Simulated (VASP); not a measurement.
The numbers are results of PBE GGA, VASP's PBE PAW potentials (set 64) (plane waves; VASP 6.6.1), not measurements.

A VASP calculation is set up with these files.

### KPOINTS
```
kpoints
0
G
1 1 1
0 0 0
```

**INCAR**
```
# general
SYSTEM    =Ga35ZnN36
PREC      =Normal
ENCUT     =400
LREAL     =Auto
LASPH     =.TRUE.
ISYM      =0
NELECT    =299.0

# electronic loop
EDIFF     =1E-6   # SCF stop (eV)
NELM      =100   # most electronic steps
NELMIN    =4
ALGO      =Fast   # Davidson, then RMM-DIIS
LMAXMIX   =4   # l cut-off of mixed one-centre charges

# smearing
ISMEAR    =0   # Gaussian
SIGMA     =0.05   # width (eV)

# functional
GGA       =PE   # PBE

# spin
ISPIN     =2   # spin-polarised
MAGMOM    =72*0.0139
NUPDOWN   =1

# output
LWAVE     =.TRUE.
LCHARG    =.FALSE.
LORBIT    =11   # lm-projected

# other
LHYPERFINE=.TRUE.
```

**POSCAR**
```
Ga35ZnN36
1
    4.8683178927    -8.4321738171     0.0000000000
    4.8683178927     8.4321738171     0.0000000000
    0.0000000000     0.0000000000    10.5562839806
Ga N Zn
35 36 1
Direct
  0.2221504514   0.1111809229   0.2504273225
  0.1108685259   0.2219894089   0.9998203963
  0.2220694765   0.1109461216   0.7492884600
  0.1115720478   0.2238939174   0.4994291743
  0.2220208011   0.4443583921   0.2515060445
  0.1108534187   0.5554310324   0.9999717198
  0.2237156326   0.4451230753   0.7499073657
  0.1113496351   0.5537689041   0.4993044963
  0.2222376125   0.7776139460   0.2505090185
  0.1110872411   0.8887300917   0.9997789218
  0.2221898224   0.7772733142   0.7492831967
  0.1108592824   0.8885051119   0.4995735267
  0.5551035670   0.1108681176   0.2508229489
  0.4444522273   0.2220835798   0.0000667838
  0.5551466907   0.1106330790   0.7495121493
  0.4452454088   0.2236926786   0.4994674930
  0.5551204900   0.4442205184   0.2517695929
  0.4443480386   0.5554598500   0.9996487461
  0.5541332800   0.4449147745   0.7499203739
  0.5554591836   0.7775400607   0.2515598736
  0.4444432598   0.8888904103   0.0001886075
  0.5543973938   0.7755255121   0.7499007089
  0.4454597893   0.8876006904   0.4994422460
  0.8890188900   0.1108598791   0.2507257366
  0.7777202555   0.2222063167   0.0000364556
  0.8887775376   0.1106638010   0.7492866798
  0.7774874832   0.2218458924   0.4994443131
  0.8887567275   0.4447536960   0.2507761241
  0.7776645995   0.5554392245   0.0002756400
  0.8886588947   0.4444279084   0.7494391751
  0.7751278652   0.5539013668   0.4995030387
  0.8885996493   0.7776957552   0.2505251077
  0.7777805224   0.8890331089   0.9999458793
  0.8882838566   0.7772400074   0.7493483943
  0.7752757122   0.8875503684   0.4992628868
  0.2218155156   0.1106021339   0.4385760205
  0.1107683989   0.2215451109   0.1877039444
  0.2220723511   0.1107880125   0.9378035713
  0.1108503097   0.2218926283   0.6884507354
  0.2155196400   0.4408814044   0.4364290051
  0.1105823558   0.5558732816   0.1878466700
  0.2211462745   0.4438828632   0.9391079104
  0.1106779977   0.5551462972   0.6883966557
  0.2219209157   0.7773563483   0.4385659592
  0.1110454535   0.8887961942   0.1882214716
  0.2221495977   0.7777552706   0.9378270494
  0.1107709380   0.8884223421   0.6881341959
  0.5548200489   0.1104846234   0.4389031822
  0.4439473662   0.2215125125   0.1878820629
  0.5556568956   0.1110852588   0.9381013143
  0.4442168433   0.2217218475   0.6885976689
  0.5579747616   0.4408156087   0.4366880604
  0.4442280780   0.5554224422   0.1876823254
  0.5559493260   0.4438947860   0.9391453258
  0.4440709456   0.5551769171   0.6948082119
  0.5582205783   0.7833004321   0.4365405824
  0.4440512278   0.8890534314   0.1879555477
  0.5559488975   0.7785679769   0.9391358501
  0.4443501230   0.8886181548   0.6884847960
  0.8887502820   0.1104635673   0.4387785388
  0.7777043311   0.2222289134   0.1884585884
  0.8886762041   0.1111422045   0.9378246040
  0.7775775602   0.2219742818   0.6881192543
  0.8884852347   0.4444353844   0.4387769208
  0.7780633598   0.5558733050   0.1880232059
  0.8886450169   0.4442647612   0.9380136829
  0.7772907953   0.5550872182   0.6885189781
  0.8886379396   0.7773728245   0.4385812433
  0.7782873795   0.8891305055   0.1877634766
  0.8889459306   0.7777439504   0.9379480811
  0.7774874516   0.8886022424   0.6884305577
  0.4438884044   0.5550351280   0.5010601529
```

POTCAR, in this order: Ga N Zn (PBE.64 set). Program: vasp_gam. Read from the step before: WAVECAR.

Output

File OUTCAR:
```
 ion  position               nearest neighbor table
   1  0.222  0.111  0.250-  49 1.98  37 1.98  36 1.99  45 1.99  12 3.23  16 3.23   4 3.23  14 3.24
                             2 3.24  24 3.24  17 3.24  10 3.24  13 3.24   5 3.24  32 3.25   9 3.25
   2  0.111  0.222  1.000-  42 1.98  37 1.98  62 1.98  38 1.99   7 3.24  26 3.24   1 3.24   3 3.24
                            33 3.24  24 3.24  25 3.24  10 3.25   6 3.25  18 3.25  14 3.25   5 3.25
   3  0.222  0.111  0.749-  51 1.98  39 1.98  47 1.98  38 1.99  12 3.24  16 3.24  10 3.24   2 3.24
                             4 3.24  19 3.24  26 3.24  14 3.24  15 3.24   7 3.25  11 3.25  34 3.25
   4  0.112  0.224  0.499-  40 1.95  60 1.99  36 1.99  39 2.00   5 3.21   8 3.21  24 3.23   1 3.23
                             7 3.24  26 3.24   3 3.24  27 3.24  16 3.25  12 3.26  35 3.27
   5  0.222  0.444  0.252-  40 1.95  53 1.99  37 2.00  41 2.00   8 3.21   4 3.21   9 3.24  17 3.24
                             1 3.24  24 3.24  20 3.25  28 3.25   6 3.25   2 3.25  18 3.25
   6  0.111  0.555  1.000-  42 1.98  41 1.98  66 1.98  46 1.99  11 3.24   9 3.24  30 3.24   7 3.24
                            28 3.24  25 3.24  10 3.24  29 3.24   2 3.25  18 3.25  21 3.25   5 3.25
   7  0.224  0.445  0.750-  55 1.95  43 1.99  39 1.99  42 2.00  19 3.22  22 3.22  18 3.23   4 3.24
                             8 3.24   2 3.24  11 3.24   6 3.24   3 3.25  26 3.26  30 3.26
   8  0.111  0.554  0.499-  40 1.95  64 1.98  44 1.99  43 2.00   5 3.21   4 3.21  28 3.23   9 3.23
                             7 3.24  30 3.24  27 3.24  11 3.24  23 3.25  12 3.26  31 3.27
   9  0.222  0.778  0.251-  41 1.98  57 1.98  44 1.99  45 1.99  12 3.23  23 3.23   8 3.23  21 3.24
                             6 3.24  13 3.24  10 3.24   5 3.24  28 3.24  20 3.24   1 3.25  32 3.25
  10  0.111  0.889  1.000-  46 1.98  38 1.98  70 1.98  45 1.99   3 3.24  11 3.24   9 3.24  34 3.24
                             1 3.24   6 3.24  32 3.24  21 3.24  29 3.25  14 3.25   2 3.25  33 3.25
  11  0.222  0.777  0.749-  59 1.98  43 1.98  47 1.98  46 1.99  12 3.24  23 3.24   6 3.24   7 3.24
                            10 3.24   8 3.24  22 3.24  15 3.24  30 3.24  21 3.24   3 3.25  34 3.25
  12  0.111  0.889  0.500-  36 1.98  44 1.98  68 1.98  47 1.99  32 3.23   9 3.23   1 3.23   3 3.24
                            11 3.24  34 3.24  16 3.26   8 3.26   4 3.26  23 3.26  35 3.26  31 3.26
  13  0.555  0.111  0.251-  57 1.98  49 1.98  48 1.99  61 1.99  27 3.23  16 3.23  23 3.23  21 3.24
                            14 3.24   9 3.24   1 3.24  25 3.25  17 3.25  20 3.25  28 3.25  24 3.25
  14  0.444  0.222  0.000-  54 1.98  49 1.98  50 1.98  38 1.99   1 3.24  19 3.24  15 3.24  13 3.24
                             3 3.24  21 3.24  25 3.24  29 3.25  10 3.25  18 3.25   2 3.25  17 3.25
  15  0.555  0.111  0.750-  51 1.98  59 1.98  63 1.98  50 1.99  27 3.24  21 3.24  16 3.24  14 3.24
                            23 3.24  25 3.24  11 3.24   3 3.24  26 3.25  30 3.25  22 3.26  19 3.26
  16  0.445  0.224  0.499-  52 1.95  48 1.98  36 1.99  51 2.00  17 3.21  31 3.21  13 3.23   1 3.23
                            19 3.24   3 3.24  15 3.24  27 3.24   4 3.25  12 3.26  23 3.27
  17  0.555  0.444  0.252-  52 1.95  53 1.99  49 2.00  65 2.00  31 3.21  16 3.21   1 3.24  20 3.24
                             5 3.24  13 3.25  28 3.25  32 3.25  14 3.25  29 3.25  18 3.25
  18  0.444  0.555  1.000-  53 1.98  58 1.99  54 1.99  42 1.99  22 3.22  19 3.23   7 3.23  29 3.25
                            21 3.25  14 3.25   2 3.25   6 3.25  33 3.25  20 3.25   5 3.25  17 3.25
  19  0.554  0.445  0.750-  55 1.95  67 1.99  51 1.99  54 2.00  22 3.22   7 3.22  18 3.23  31 3.23
                            16 3.24  14 3.24   3 3.24  34 3.24  29 3.25  30 3.26  15 3.26
  20  0.555  0.778  0.252-  56 1.95  53 1.99  69 2.00  57 2.00  35 3.21  23 3.21  32 3.24  17 3.24
...
```

**OSZICAR**
```
       N       E                     dE             d eps       ncg     rms          rms(c)
DAV:   1    -0.422010442368E+03   -0.42201E+03   -0.21650E-06   616   0.680E-03    0.143E-03
RMM:   2    -0.422010442378E+03   -0.10437E-07   -0.66182E-07   451   0.250E-03    0.779E-04
RMM:   3    -0.422010442364E+03    0.14224E-07   -0.15193E-07   370   0.116E-03    0.530E-04
RMM:   4    -0.422010442360E+03    0.40163E-08   -0.10878E-07   320   0.826E-04
   1 F= -.42201044E+03 E0= -.42201044E+03  d E =-.404942E-11  mag=     1.0000
```

**OUTCAR**
```
------------------------ aborting loop because EDIFF is reached ----------------------------------------
  FORCE on cell =-STRESS in cart. coord.  units (eV):
  Direction    XX          YY          ZZ          XY          YZ          ZX
  --------------------------------------------------------------------------------------
  Total       13.7369476     14.0604172      6.1196470     -0.0101274     -0.0042005      0.0003139
  in kB       25.3945947     25.9925717     11.3129902     -0.0187219     -0.0077653      0.0005804
  external PRESSURE =      20.9000522 kB  Pullay stress =       0.0000000 kB
  volume of cell :      866.68
      direct lattice vectors                 reciprocal lattice vectors
     4.868317893 -8.432173817  0.000000000     0.102704879 -0.059296690  0.000000000
     4.868317893  8.432173817  0.000000000     0.102704879  0.059296690  0.000000000
     0.000000000  0.000000000 10.556283981     0.000000000  0.000000000  0.094730305
 POSITION                                       TOTAL-FORCE (eV/Angst)
 -----------------------------------------------------------------------------------
      1.62276     -0.93571      2.64358        -0.000415      0.002876     -0.000736
      1.62046      0.93699     10.55439         0.000665      0.006273      0.006359
      1.62123     -0.93701      7.90970         0.003904      0.006260      0.004872
      1.63315      0.94712      5.27212         0.001666     -0.004312     -0.017495
      3.24415      1.87479      2.65497        -0.007350      0.002280     -0.006474
      3.24368      3.74876     10.55599        -0.007945     -0.002270      0.011106
      3.25612      1.86695      7.91624        -0.006311     -0.005357      0.000273
      3.23801      3.73056      5.27080         0.001416     -0.006825      0.011469
      4.86760      4.68303      2.64444        -0.005175     -0.002902     -0.002016
      4.86743      6.55722     10.55395        -0.002297      0.011119      0.000237
      4.86570      4.68056      7.90965        -0.003326     -0.006046     -0.007863
      4.86522      6.55724      5.27364        -0.004735      0.000372     -0.012679
      3.24216     -3.74587      2.64776        -0.000523     -0.006217     -0.007708
      3.24491     -1.87505      0.00070        -0.002912     -0.002028      0.001153
      3.24123     -3.74822      7.91206        -0.000736      0.003015     -0.000977
      3.25660     -1.86817      5.27252         0.005948      0.009715      0.013983
      4.86511     -0.93513      2.65775         0.007680     -0.001202     -0.001360
      4.86738      0.93691     10.55258        -0.006022     -0.002676     -0.025909
      4.86368     -0.92095      7.91637         0.000973     -0.000304      0.005571
      6.48946      1.87262      2.65554         0.008918      0.014445      0.003308
      6.49109      3.74766      0.00199         0.003999     -0.004045     -0.003161
      6.47449      1.86459      7.91616         0.000177      0.004330      0.007269
      6.48976      3.72821      5.27225         0.003889     -0.005778     -0.007706
      4.86773     -6.56157      2.64673        -0.000335      0.009408      0.008275
      4.86796     -4.68419      0.00038        -0.001714     -0.002225     -0.001906
      4.86560     -6.56119      7.90968        -0.001202      0.003286     -0.001406
      4.86507     -4.68527      5.27228        -0.001542      0.003841     -0.004878
      6.49195     -3.74391      2.64726         0.001522     -0.005378      0.001197
      6.48997     -1.87384      0.00291         0.006658     -0.003113     -0.005945
      6.48989     -3.74583      7.91129        -0.001522      0.000042     -0.000211
      6.47014     -1.86542      5.27290        -0.005527     -0.004094     -0.010581
      8.11206     -0.93516      2.64461        -0.004200     -0.006385     -0.006958
      8.11458      0.93810     10.55571        -0.000881     -0.004684     -0.000732
      8.10830     -0.93634      7.91033        -0.007379      0.002308     -0.005266
      8.09517      0.94672      5.27036         0.018327      0.005689      0.013364
      1.61831     -0.93777      4.62973         0.001876      0.003345     -0.000489
      1.61781      0.93409      1.98146         0.001756     -0.002409     -0.001075
      1.62047     -0.93837      9.89972         0.003435      0.002193      0.006299
      1.61990      0.93633      7.26748         0.002852      0.007441      0.002431
      3.19557      1.90029      4.60707         0.003741     -0.004218      0.001606
      3.24452      3.75477      1.98296         0.004857     -0.016030     -0.004639
      3.23757      1.87815      9.91349         0.006259     -0.006512      0.000054
      3.24144      3.74783      7.26691        -0.002831     -0.000673      0.001300
      4.86480      4.68353      4.62963         0.003631      0.008595      0.011159
      4.86755      6.55813      1.98692        -0.005184      0.003828      0.004540
      4.86785      4.68496      9.89997        -0.001500     -0.004516      0.002343
      4.86439      6.55729      7.26414         0.005608     -0.002255      0.007339
      3.23891     -3.74671      4.63319         0.000243     -0.006771     -0.008186
      3.23967     -1.87561      1.98334        -0.002184      0.002430     -0.000134
      3.24591     -3.74871      9.90286        -0.005719     -0.002225     -0.004512
      3.24200     -1.87612      7.26903         0.006032      0.005079     -0.012673
      4.86243     -0.98791      4.60980         0.011447     -0.001355     -0.005587
      4.86662      0.93761      1.98123        -0.002301     -0.001608      0.014233
      4.86756     -0.94486      9.91388        -0.009334      0.012414      0.001733
      4.86466      0.93686      7.33459        -0.000987      0.002411      0.002572
      6.53095      1.89791      4.60825         0.010933      0.002812     -0.011310
      6.48998      3.75234      1.98411        -0.007416     -0.005110     -0.002254
      6.49685      1.87716      9.91378        -0.006895      0.002814     -0.000332
      6.48931      3.74615      7.26784        -0.000989     -0.000766     -0.000002
      4.86449     -6.56265      4.63187         0.001083      0.004176      0.002491
      4.86799     -4.68387      1.98942        -0.008896     -0.004968      0.006497
      4.86743     -6.55630      9.89994        -0.000148     -0.002994      0.008694
      4.86614     -4.68494      7.26398        -0.002265     -0.000942      0.008114
      6.48908     -3.74431      4.63185         0.008346     -0.005691      0.008945
      6.49403     -1.87355      1.98483        -0.007086      0.005464     -0.001352
      6.48903     -3.74709      9.90194        -0.001756     -0.001030      0.001750
      6.48644     -1.87366      7.26820         0.001347     -0.001068     -0.001417
      8.11067     -0.93821      4.62979         0.005587      0.003725      0.005627
      8.11752      0.93465      1.98208        -0.009571     -0.005208      0.006472
      8.11398     -0.93767      9.90125        -0.002152      0.001520     -0.005805
      8.11105      0.93694      7.26727        -0.000336     -0.002739     -0.007655
      4.86308      0.93721      5.28933         0.004824      0.001427      0.006755
 -----------------------------------------------------------------------------------
    total drift:                               -0.010433      0.018833     -0.436449
  FREE ENERGIE OF THE ION-ELECTRON SYSTEM (eV)
  ---------------------------------------------------
  free  energy   TOTEN  =      -422.0104423601 eV

  energy  without entropy=     -422.0104423601  energy(sigma->0) =     -422.01044236

 total charge

# of ion       s       p       d       tot
------------------------------------------
    1        0.999   1.354   0.360   2.714
    2        0.999   1.359   0.362   2.720
    3        0.999   1.357   0.361   2.718
    4        1.001   1.367   0.368   2.736
    5        1.000   1.354   0.362   2.717
    6        1.000   1.359   0.362   2.720
    7        0.999   1.364   0.366   2.730
    8        1.001   1.367   0.368   2.735
    9        1.000   1.355   0.360   2.714
   10        0.999   1.353   0.360   2.712
   11        0.999   1.356   0.361   2.717
   12        0.999   1.356   0.362   2.717
...
```
(Selected blocks of OUTCAR.)

**OUTCAR**
```
 val. band max:        4.1853680110   @ k =   0.0000   0.0000   0.0000

 cond. band min:       4.2319522139   @ k =   0.0000   0.0000   0.0000


 Fermi energy:         4.4699583052

 spin component 1

 k-point     1 :       0.0000    0.0000    0.0000
  band No.  band energies     occupation
      1     -12.9179      1.00000
      2     -12.0656      1.00000
      3     -12.0267      1.00000
      4     -11.6973      1.00000
      5     -11.6728      1.00000
      6     -11.6725      1.00000
      7     -11.6273      1.00000
      8     -11.6263      1.00000
      9     -11.5083      1.00000
     10     -11.0375      1.00000
     11     -11.0106      1.00000
     12     -11.0025      1.00000
     13     -11.0023      1.00000
     14     -10.9940      1.00000
     15     -10.9931      1.00000
     16     -10.9802      1.00000
     17     -10.9786      1.00000
     18     -10.9123      1.00000
     19     -10.9119      1.00000
     20     -10.8972      1.00000
     21     -10.7683      1.00000
     22     -10.6380      1.00000
     23     -10.3026      1.00000
     24     -10.3015      1.00000
     25     -10.2677      1.00000
     26     -10.2500      1.00000
     27     -10.2307      1.00000
     28     -10.1564      1.00000
     29     -10.1556      1.00000
     30     -10.1523      1.00000
     31     -10.1269      1.00000
     32     -10.1261      1.00000
     33     -10.1257      1.00000
     34      -9.9914      1.00000
     35      -9.9895      1.00000
     36      -9.9594      1.00000
     37      -4.1145      1.00000
     38      -3.3833      1.00000
     39      -3.3825      1.00000
     40      -3.3724      1.00000
     41      -3.3296      1.00000
     42      -3.1994      1.00000
     43      -3.1948      1.00000
     44      -3.1939      1.00000
     45      -3.1462      1.00000
     46      -3.1456      1.00000
     47      -3.0361      1.00000
     48      -2.9289      1.00000
     49      -2.9279      1.00000
...
```

At this cut-off the stress carries a Pulay error, which pulls relaxed volumes low. The cell is charged, with a uniform compensating background, which also shifts the printed pressure.  The supercell is sampled at Γ alone, which is coarse: total energies, pressure and levels can be off, energies of defects by several tenths of an eV.

The cell is a supercell with a defect, built from GaN (wurtzite): Zn_Ga, charge -2. Zn on a Ga site is a single acceptor, already full at charge -1. The second extra electron sits in the conduction band, spread over the whole cell, so this isn't a localised charge state of the defect. The "val. band max" in the log is that filled conduction-band level, and its distance to the "cond. band min" isn't the band gap of GaN.
